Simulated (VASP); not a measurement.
# From one sheet to two: 1T-PdTe2 monolayer, part 2 of 5

Aim: relax 1T-PdTe2 monolayer, place its levels against the vacuum, then find how two sheets stack and bind.

VASP 6.6.1, plane waves and PAW; the level of theory is named at each step.

So far. Step 2 (Relaxing the monolayer): The run ended after 5 ionic steps, 0.060 eV below its first step, once forces and stress met EDIFFG = -0.015. Step 3 (A second relaxation): The start already met the threshold, so nothing moved.

## Step 4: Potential and states of the slab

Level of this step: PBE with D3(BJ); plane waves and PAW (Pd, Te) (VASP).

A static run writes the electrostatic potential without exchange and correlation (LVHAR), which is flat in the vacuum and gives the level to count from. The dipole correction cancels the field that unlike faces would set up across the vacuum.

INCAR reads:

```
SYSTEM = Te2Pd
PREC = Normal
ENCUT = 350
EDIFF = 1E-06
NELM = 120
ISMEAR = 0
SIGMA = 0.03
LREAL = .FALSE.
ALGO = Fast
GGA = PE
IVDW = 12
NBANDS = 17
LASPH = .TRUE.
LORBIT = 11
LWAVE = .FALSE.
LCHARG = .TRUE.
IDIPOL = 3
LDIPOL = .TRUE.
DIPOL = 0.5 0.5 0.5
LVHAR = .TRUE.
LVACPOTAV = .TRUE.
NEDOS = 1500
LELF = .TRUE.
```

POSCAR reads:

```
Te2Pd
1.0
    3.9578566262      0.0000000000      0.0000000000
   -1.9789283131      3.4276043828      0.0000000000
    0.0000000000      0.0000000000     22.0000000000
Pd Te
1 2
Direct
    0.0000000000      0.0000000000      0.5000000000
    0.3333333333      0.6666666667      0.4360530447
    0.6666666667      0.3333333333      0.5639469553
```

KPOINTS reads:

```
Automatic mesh
0
Gamma
9 9 1
0 0 0
```

KPOINTS_OPT reads:

```
Line mode
14
Line-mode
Reciprocal
  0.00000000   0.00000000   0.00000000 GAMMA
  0.50000000   0.00000000   0.00000000 M

  0.50000000   0.00000000   0.00000000 M
  0.33333333   0.33333333   0.00000000 K

  0.33333333   0.33333333   0.00000000 K
  0.00000000   0.00000000   0.00000000 GAMMA
```

The projector-augmented-wave data sets are Pd and Te (PBE family, release 64).

Command:

```
$ mpirun -np 4 vasp_std
```

Log:

```text
[banner, memory and clock lines left out]
running    4 mpi-ranks, on    1 nodes
 distrk:  each k-point on    4 cores,    1 groups
 distr:  one band on    1 cores,    4 groups

 POSCAR found type information on POSCAR PdTe
 POSCAR found :  2 types and       3 ions
 LDA part: xc-table for (Slater+PW92), standard interpolation
|                                                                             |
|           W    W    AA    RRRRR   N    N  II  N    N   GGGG   !!!           |
|           W    W   A  A   R    R  NN   N  II  NN   N  G    G  !!!           |
|           W    W  A    A  R    R  N N  N  II  N N  N  G       !!!           |
|           W WW W  AAAAAA  RRRRR   N  N N  II  N  N N  G  GGG   !            |
|           WW  WW  A    A  R   R   N   NN  II  N   NN  G    G                |
|           W    W  A    A  R    R  N    N  II  N    N   GGGG   !!!           |
|                                                                             |
|     The number of bands has been changed from the values supplied in        |
|     The orbitals not found in the WAVECAR file will be initialized with     |
|     random numbers, which is usually adequate. For correlated               |
|     calculations, however, you should redo the groundstate calculation.     |
|     I found NBANDS = 17. Now, NBANDS = 20.                                  |
|                                                                             |

 POSCAR, INCAR and KPOINTS ok, starting setup
 FFT: planning ... GRIDC
 FFT: planning ... GRID_SOFT
 FFT: planning ... GRID
 WAVECAR not read
 entering main loop
       N       E                     dE             d eps       ncg     rms          rms(c)
DAV:   1     0.121085286975E+03    0.12109E+03   -0.57809E+03   480   0.577E+02
DAV:   2    -0.334117335281E+01   -0.12443E+03   -0.11859E+03   656   0.135E+02
DAV:   3    -0.123480152701E+02   -0.90068E+01   -0.89204E+01   588   0.415E+01
DAV:   4    -0.125873938599E+02   -0.23938E+00   -0.23926E+00   688   0.723E+00
DAV:   5    -0.125908503662E+02   -0.34565E-02   -0.34565E-02   712   0.889E-01    0.101E+01
RMM:   6    -0.124081511218E+02    0.18270E+00   -0.16934E+00   501   0.736E+00    0.630E+00
RMM:   7    -0.123284278526E+02    0.79723E-01   -0.77196E-01   533   0.459E+00    0.342E+00
RMM:   8    -0.122174589232E+02    0.11097E+00   -0.25943E-01   604   0.318E+00    0.202E-01
RMM:   9    -0.122182139131E+02   -0.75499E-03   -0.12671E-02   605   0.578E-01    0.152E-01
RMM:  10    -0.122182843485E+02   -0.70435E-04   -0.14964E-03   657   0.214E-01    0.110E-01
RMM:  11    -0.122181719838E+02    0.11236E-03   -0.39056E-04   613   0.108E-01    0.310E-02
RMM:  12    -0.122181559612E+02    0.16023E-04   -0.12690E-04   635   0.544E-02    0.178E-02
RMM:  13    -0.122182390305E+02   -0.83069E-04   -0.68709E-05   618   0.369E-02    0.102E-02
RMM:  14    -0.122183166234E+02   -0.77593E-04   -0.25702E-05   634   0.205E-02    0.995E-03
RMM:  15    -0.122184296317E+02   -0.11301E-03   -0.16123E-05   619   0.144E-02    0.524E-03
RMM:  16    -0.122184740974E+02   -0.44466E-04   -0.48580E-06   557   0.819E-03    0.486E-03
RMM:  17    -0.122184950654E+02   -0.20968E-04   -0.11938E-06   515   0.527E-03    0.166E-03
RMM:  18    -0.122185062537E+02   -0.11188E-04   -0.56916E-07   509   0.312E-03    0.117E-03
RMM:  19    -0.122185075019E+02   -0.12481E-05   -0.14815E-07   454   0.187E-03    0.541E-04
RMM:  20    -0.122185086681E+02   -0.11662E-05   -0.70767E-08   451   0.155E-03    0.286E-04
RMM:  21    -0.122185088120E+02   -0.14392E-06   -0.14777E-08   360   0.978E-04
|                                                                             |
|           W    W    AA    RRRRR   N    N  II  N    N   GGGG   !!!           |
|           W    W   A  A   R    R  NN   N  II  NN   N  G    G  !!!           |
|           W    W  A    A  R    R  N N  N  II  N N  N  G       !!!           |
|           W WW W  AAAAAA  RRRRR   N  N N  II  N  N N  G  GGG   !            |
|           WW  WW  A    A  R   R   N   NN  II  N   NN  G    G                |
|           W    W  A    A  R    R  N    N  II  N    N   GGGG   !!!           |
|                                                                             |
|     Did not find any points to average over, which means that no vacuum     |
|     field-free region was found. Please increase the size of  your cell     |
|     in the dimension of the dipole correction to obtain accurate            |
|     workfunction values.                                                    |
|                                                                             |

   1 F= -.13216416E+02 E0= -.13216413E+02  d E =-.697634E-05
 Start KPOINTS_OPT (optional k-point list driver)
k-point batch [1-12\42]
       N       E                     dE             ncg
DAV:   1    -0.386047145413E+02   -0.25341E+04      480
DAV:   2    -0.146950331362E+04   -0.14309E+04      656
DAV:   3    -0.159532981692E+04   -0.12583E+03      572
DAV:   4    -0.159871461920E+04   -0.33848E+01      684
DAV:   5    -0.159877284762E+04   -0.58228E-01      640
DAV:   6    -0.159877476925E+04   -0.19216E-02      744
DAV:   7    -0.159877481772E+04   -0.48470E-04      648
DAV:   8    -0.159877481942E+04   -0.16995E-05      576
DAV:   9    -0.159877481947E+04   -0.53898E-07      344
[...]
k-point batch [37-42\42]
       N       E                     dE             ncg
DAV:   1     0.256319505021E+04   -0.33257E+03      240
DAV:   2     0.188097739622E+04   -0.68222E+03      300
DAV:   3     0.181384884225E+04   -0.67129E+02      304
DAV:   4     0.181187327327E+04   -0.19756E+01      324
DAV:   5     0.181183624527E+04   -0.37028E-01      336
DAV:   6     0.181183519753E+04   -0.10477E-02      356
DAV:   7     0.181183516595E+04   -0.31583E-04      344
DAV:   8     0.181183516494E+04   -0.10144E-05      324
DAV:   9     0.181183516490E+04   -0.31096E-07      164
```

It took 18 s on 4 MPI ranks of Intel Xeon 6975P-C (Granite Rapids), shared host; peak memory 0.59 GiB; 58 s of CPU time.

OUTCAR, selected parts (step 4):

```text
The static configuration has the point symmetry D_3d.

 Found     12 irreducible k-points:

   k-points           NKPTS =     12   k-points in BZ     NKDIM =     12   number of bands    NBANDS=     20

   NELECT =      22.0000    total number of electrons

 E-fermi :  -1.2792

 k-point     1 :       0.0000    0.0000    0.0000
  band No.  band energies     occupation
    ...
      7      -5.0083      2.00000
      8      -3.5465      2.00000
      9      -2.2641      2.00000
     10      -1.3453      1.99816
     11      -1.3453      1.99816
     12       0.3365      0.00000
     13       0.3365      0.00000
     14       2.3817      0.00000
     15       2.6024      0.00000
     16       3.1270      0.00000
    ...

 k-point     2 :       0.1111    0.0000    0.0000
  band No.  band energies     occupation
    ...
      7      -5.0473      2.00000
      8      -3.6637      2.00000
      9      -2.1074      2.00000
     10      -1.8975      2.00000
     11      -1.5277      2.00000
     12      -0.3986      0.00000
     13       0.2159      0.00000
     14       2.6150      0.00000
     15       2.8297      0.00000
     16       3.5137      0.00000
    ...

 Edisp (eV)   -0.99791

  Total       0.03972     0.03972    -0.10026    -0.00000     0.00000     0.00000
  in kB       0.21322     0.21322    -0.53825    -0.00000     0.00000     0.00000
  external pressure =       -0.04 kB  Pullay stress =        0.00 kB

 POSITION                                       TOTAL-FORCE (eV/Angst)
 -----------------------------------------------------------------------------------
      0.00000      0.00000     11.00000         0.000000      0.000000     -0.000000
     -0.00000      2.28507      9.59317        -0.000000     -0.000000     -0.006434
      1.97893      1.14253     12.40683         0.000000      0.000000      0.006434
 -----------------------------------------------------------------------------------
    total drift:                               -0.000000     -0.000000      0.000000

  FREE ENERGIE OF THE ION-ELECTRON SYSTEM (eV)
  ---------------------------------------------------
  free  energy   TOTEN  =       -13.2164161042 eV

  energy  without entropy=      -13.2164091279  energy(sigma->0) =      -13.21641262

 vacuum level on the upper side and lower side of the slab         3.117         3.117

 total charge
# of ion       s       p       d       tot
------------------------------------------
    1        0.494   0.629   8.444   9.567
    2        1.392   1.896   0.044   3.332
    3        1.392   1.896   0.044   3.332
--------------------------------------------------
tot          3.277   4.422   8.531  16.231

[... 9 parts as in an earlier step ...]

[... 4 further parts left out ...]
```

Numbers from this step:

* metallic: no
* least gap on mesh and path: 0.1246 eV
* least direct gap on mesh and path: 0.7114 eV
* vacuum levels: 3.117, 3.117 eV
* ionisation potentials of the upper and lower face: 4.462, 4.462 eV
* electron affinities of the upper and lower face: 4.338, 4.338 eV

Electronic bands along the path, in eV, zero at the valence-band top; v1 is the highest filled band, c1 the lowest empty one:

```tsv
point	v4	v3	v2	v1	c1	c2	c3	c4
Γ	-2.20	-0.92	0.00	0.00	1.68	1.68	3.73	3.95
0.46 of the way	-2.71	-1.59	-0.77	-0.64	0.15	1.42	4.29	4.61
M	-3.31	-2.81	-2.07	-1.87	0.96	1.41	3.52	4.89
0.46 of the way	-3.30	-3.19	-2.02	-1.84	0.62	0.88	4.32	5.73
K	-3.43	-2.68	-2.14	-2.14	0.43	0.43	4.80	6.27
0.54 of the way	-2.87	-1.66	-1.52	-0.52	0.57	0.71	4.68	4.71
Γ	-2.20	-0.92	0.00	0.00	1.68	1.68	3.73	3.95
```

Of the projections kept (Pd, Te), the largest for each band there; the rest of the weight can lie on other orbitals:

```tsv
point	v4	v3	v2	v1	c1	c2	c3	c4
Γ	Pd 0.77	Te 0.97	Te 0.88	Te 0.88	Te 0.63	Te 0.63	Te 0.70	Te 0.74
M	Pd 0.96	Pd 0.86	Te 0.79	Te 0.87	Te 0.55	Te 0.64	Pd 0.64	Te 0.71
K	Pd 0.98	Te 0.77	Pd 0.70	Pd 0.70	Te 0.59	Te 0.59	Pd 0.59	Te 0.66
Γ	Pd 0.77	Te 0.97	Te 0.88	Te 0.88	Te 0.63	Te 0.63	Te 0.70	Te 0.74
```

Zero at the Fermi level. Table of planar average of the electrostatic potential by height:

```tsv
height (Å)	planar average of the electrostatic potential (eV)
0	4.40
1	4.40
2	4.40
3	4.40
4	4.40
5	4.40
6	4.39
7	4.35
8	3.71
9	-6.26
10	-11.7
11	-9.94
12	-11.7
13	-6.26
14	3.71
15	4.35
16	4.39
17	4.40
18	4.40
19	4.40
20	4.40
21	4.40
```

Density of states in the PAW spheres, an atom over height of the layer and energy from the Fermi level.

Ten even steps from '_' (0.00 states/eV) to '@' (3.75 states/eV), each cell a mean:
```
......
______
______
..__..
______
..::..
..::..
..--..
__--__
__**__
__**__
__@@__
..##..
..++..
..@@..
__--__
______
______
______
______
______
______
```
Columns: height of the layer (Å) from 9.6 to 12.4; rows upwards: energy from the Fermi level (eV) from -7.9 to 0.5.

Valence density in the ca plane at fractional y = 0.000, with atoms of Pd within 0.2 Å of it. It is the smooth field of the valence electrons, not physical close to the nuclei.

Ten steps, logarithmic in the rise over the least value, from '0' (0.0 e/Å³) to '9' (5.5 e/Å³), each cell a mean:
```
00000000000000000011247898742110000000000000
00000000000000000012235676532210000000000000
00000000000000000122334444433221000000000000
00000000000000000123333333333321000000000000
00000000000000001233433323334332100000000000
00000000000000001223333323333321100000000000
00000000000000000123333333333321000000000000
00000000000000000112334565432211000000000000
00000000000000000011246888642110000000000000
00000000000000000001247999742100000000000000
```
Columns run along c (16.0 Å, from fractional 0.10 to 0.83 of the cell), rows up along a (4.0 Å). Atoms in or near the plane, at fractional coordinates: Pd at (0.50, 0.00).

ELF in the ca plane at fractional y = 0.000, with atoms of Pd within 0.2 Å of it. It is the smooth field of the valence electrons, not physical close to the nuclei.

Ten even steps from '0' (0.00) to '9' (0.79), each cell a mean:
```
00000000000000000001233000232100000000000000
00000000000000000123333222333321000000000000
00000000010000012456664333466654210000000000
00000000000000135789886323688987531000000000
00000000000000246899986423689999742000010000
00000000000000136899986423689998642000000000
00000000000000023577875323577875320000010000
00000000000000001234543333345432100000000000
00000000000000000012233101332210000000000000
00000000000000000001232000232100000000000000
```
Columns run along c (16.0 Å, from fractional 0.10 to 0.83 of the cell), rows up along a (4.0 Å). Atoms in or near the plane, at fractional coordinates: Pd at (0.50, 0.00).

The map of layer states is cut here 0.5 eV above the Fermi level, so it leaves out the states above that.

The vacuum level lies 4.46 eV above the highest filled level at the upper face; both faces agree, as the slab has next to no dipole.

The program found no field-free point at its default tolerance, but its printed level agrees with the flat part of the planar average.

## Step 5: The slab in a field, field -0.1

A field across the slab, with the atoms held, gives the electronic response: the dipole changes linearly with the field, and the energy has a linear term from the slab's own dipole and a quadratic one from its polarisability.

Changes to INCAR since step 4:

```diff
@@ -15,3 +15,4 @@
 LWAVE = .FALSE.
-LCHARG = .TRUE.
+LCHARG = .FALSE.
+KPAR = 4
 IDIPOL = 3
@@ -19,5 +20,2 @@
 DIPOL = 0.5 0.5 0.5
-LVHAR = .TRUE.
-LVACPOTAV = .TRUE.
-NEDOS = 1500
-LELF = .TRUE.
+EFIELD = -0.1
```

POSCAR is that of step 4.

KPOINTS is that of step 4.

Command:

```
$ mpirun -np 4 vasp_std
```

Log:

```text
[... set-up lines as in an earlier step ...]
 entering main loop
       N       E                     dE             d eps       ncg     rms          rms(c)
DAV:   1     0.134377074878E+03    0.13438E+03   -0.58464E+03   408   0.685E+02
DAV:   2    -0.176782005236E+01   -0.13614E+03   -0.12934E+03   570   0.149E+02
DAV:   3    -0.123572932556E+02   -0.10589E+02   -0.10513E+02   492   0.513E+01
DAV:   4    -0.126096878737E+02   -0.25239E+00   -0.25229E+00   626   0.852E+00
DAV:   5    -0.126124716397E+02   -0.27838E-02   -0.27837E-02   608   0.881E-01    0.101E+01
RMM:   6    -0.124155090152E+02    0.19696E+00   -0.18922E+00   474   0.892E+00    0.629E+00
RMM:   7    -0.123339710687E+02    0.81538E-01   -0.83711E-01   434   0.556E+00    0.339E+00
RMM:   8    -0.122198300907E+02    0.11414E+00   -0.25720E-01   484   0.366E+00    0.250E-01
RMM:   9    -0.122207167639E+02   -0.88667E-03   -0.16592E-02   511   0.723E-01    0.209E-01
RMM:  10    -0.122204219718E+02    0.29479E-03   -0.22752E-03   522   0.280E-01    0.120E-01
RMM:  11    -0.122203303861E+02    0.91586E-04   -0.92408E-04   500   0.203E-01    0.549E-02
RMM:  12    -0.122202560409E+02    0.74345E-04   -0.35256E-04   525   0.112E-01    0.304E-02
RMM:  13    -0.122202989065E+02   -0.42866E-04   -0.15725E-04   507   0.534E-02    0.155E-02
RMM:  14    -0.122203719026E+02   -0.72996E-04   -0.39320E-05   514   0.367E-02    0.121E-02
RMM:  15    -0.122204918037E+02   -0.11990E-03   -0.30236E-05   499   0.210E-02    0.618E-03
RMM:  16    -0.122205364697E+02   -0.44666E-04   -0.66566E-06   437   0.110E-02    0.393E-03
RMM:  17    -0.122205891621E+02   -0.52692E-04   -0.51714E-06   410   0.763E-03    0.160E-03
RMM:  18    -0.122205993648E+02   -0.10203E-04   -0.60094E-07   345   0.387E-03    0.164E-03
RMM:  19    -0.122206111214E+02   -0.11757E-04   -0.71624E-07   350   0.301E-03    0.501E-04
RMM:  20    -0.122206124397E+02   -0.13183E-05   -0.11857E-07   278   0.183E-03    0.391E-04
RMM:  21    -0.122206133570E+02   -0.91728E-06   -0.65896E-08   256   0.154E-03
   1 F= -.13218521E+02 E0= -.13218517E+02  d E =-.698194E-05
```

The job ended after 7.8 s (4 MPI ranks; peak memory 0.79 GiB; 25 s of CPU time).

OUTCAR, selected parts (step 5):

```text
   NELECT =      22.0000    total number of electrons

 dipolmoment           0.000000      0.000000     -0.042031 electrons x Angstroem

 E-fermi :  -1.2800

 k-point     1 :       0.0000    0.0000    0.0000
  band No.  band energies     occupation
    ...
      7      -5.0091      2.00000
      8      -3.5474      2.00000
      9      -2.2649      2.00000
     10      -1.3461      1.99816
     11      -1.3461      1.99816
     12       0.3357      0.00000
     13       0.3357      0.00000
     14       2.2601      0.00000
     15       2.6728      0.00000
     16       3.0418      0.00000
    ...

 Edisp (eV)   -0.99791

  Total       0.04053     0.04053    -0.10347     0.00000    -0.00000     0.00000
  in kB       0.21759     0.21759    -0.55543     0.00000    -0.00000     0.00000
  external pressure =       -0.04 kB  Pullay stress =        0.00 kB

 POSITION                                       TOTAL-FORCE (eV/Angst)
 -----------------------------------------------------------------------------------
      0.00000      0.00000     11.00000         0.000000      0.000000     -0.003439
     -0.00000      2.28507      9.59317         0.000000     -0.000000     -0.005016
      1.97893      1.14253     12.40683        -0.000000     -0.000000      0.008455
 -----------------------------------------------------------------------------------
    total drift:                                0.000000     -0.000000      0.000257

  FREE ENERGIE OF THE ION-ELECTRON SYSTEM (eV)
  ---------------------------------------------------
  free  energy   TOTEN  =       -13.2185206492 eV

  energy  without entropy=      -13.2185136673  energy(sigma->0) =      -13.21851716

 vacuum level on the upper side and lower side of the slab         3.801         2.280

[... 8 parts as in an earlier step ...]

[... 9 further parts left out ...]
```

The gap is read on the k-mesh alone, so it is an upper bound where the band edges lie off the mesh.

Numbers from this step:

```yaml
fermi_energy: -1.28 eV
dipole_moment: 0, 0, -0.04203 e·Å
gap_on_the_k_mesh: 0.1419 eV
least_direct_gap_on_the_k_mesh: 0.7333 eV
```

VASP counts the dipole in electrons times Å, so a positive number points the physical dipole along −c. A positive EFIELD is likewise a physical field along −c.

Energy at zero smearing: -13.21852 eV.

## Step 6: The slab in a field, field 0.1

Changes to INCAR since step 5:

```diff
@@ -20,2 +20,2 @@
 DIPOL = 0.5 0.5 0.5
-EFIELD = -0.1
+EFIELD = 0.1
```

POSCAR is that of step 5.

KPOINTS is that of step 5.

Command:

```
$ mpirun -np 4 vasp_std
```

Log:

```text
[... set-up lines as in an earlier step ...]
 entering main loop
       N       E                     dE             d eps       ncg     rms          rms(c)
DAV:   1     0.134260859022E+03    0.13426E+03   -0.58479E+03   408   0.685E+02
DAV:   2    -0.100653200503E+01   -0.13527E+03   -0.12908E+03   552   0.150E+02
DAV:   3    -0.123437469290E+02   -0.11337E+02   -0.11235E+02   522   0.522E+01
DAV:   4    -0.126092435763E+02   -0.26550E+00   -0.26529E+00   612   0.870E+00
[...]
RMM:  19    -0.122206109809E+02   -0.11768E-04   -0.68733E-07   347   0.303E-03    0.514E-04
RMM:  20    -0.122206124916E+02   -0.15107E-05   -0.13525E-07   279   0.188E-03    0.371E-04
RMM:  21    -0.122206132922E+02   -0.80057E-06   -0.61574E-08   259   0.152E-03
   1 F= -.13218521E+02 E0= -.13218517E+02  d E =-.698272E-05
```

Run time: 8.6 s. Hardware: 4 MPI ranks; peak memory 0.8 GiB; 26 s of CPU time.

Parts of OUTCAR (step 6):

```text
 Edisp (eV)   -0.99791

  Total       0.04051     0.04051    -0.10348    -0.00000     0.00000     0.00000
  in kB       0.21747     0.21747    -0.55554    -0.00000     0.00000     0.00000
  external pressure =       -0.04 kB  Pullay stress =        0.00 kB

 POSITION                                       TOTAL-FORCE (eV/Angst)
 -----------------------------------------------------------------------------------
      0.00000      0.00000     11.00000         0.000000      0.000000      0.003439
     -0.00000      2.28507      9.59317        -0.000000      0.000000     -0.008449
      1.97893      1.14253     12.40683         0.000000      0.000000      0.005009
 -----------------------------------------------------------------------------------
    total drift:                               -0.000000      0.000000     -0.000240

  FREE ENERGIE OF THE ION-ELECTRON SYSTEM (eV)
  ---------------------------------------------------
  free  energy   TOTEN  =       -13.2185205844 eV

  energy  without entropy=      -13.2185136017  energy(sigma->0) =      -13.21851709

[... 2 parts as in an earlier step ...]

[... 1 further part left out ...]
[key lines of the parts left out:]
E-fermi :  -1.2800
```

Numbers from this step:

| Item | Value |
| --- | --- |
| dipole moment | 0, 0, 0.04202 e·Å |

Energy at zero smearing: -13.21852 eV.

[end of part 2 of 5]

[Lines on the potential files, build, host, timing and source positions are cut from VASP's logs without a mark.]

[Logs are printed without paths, hosts, clocks, repeated set-up lines and the standing remarks that a program may print on its own settings, such as how far it seeks lower states.]

[Hosts, paths, dates, database ids (printed as entryN), source tags and the programs' standing remarks are cut or masked in the printed files.]

[Runs that stopped without an error message from VASP are left out.]

[In band tables of VASP the shares of atoms and orbitals are scaled to a sum of 1 inside the atoms' spheres.]
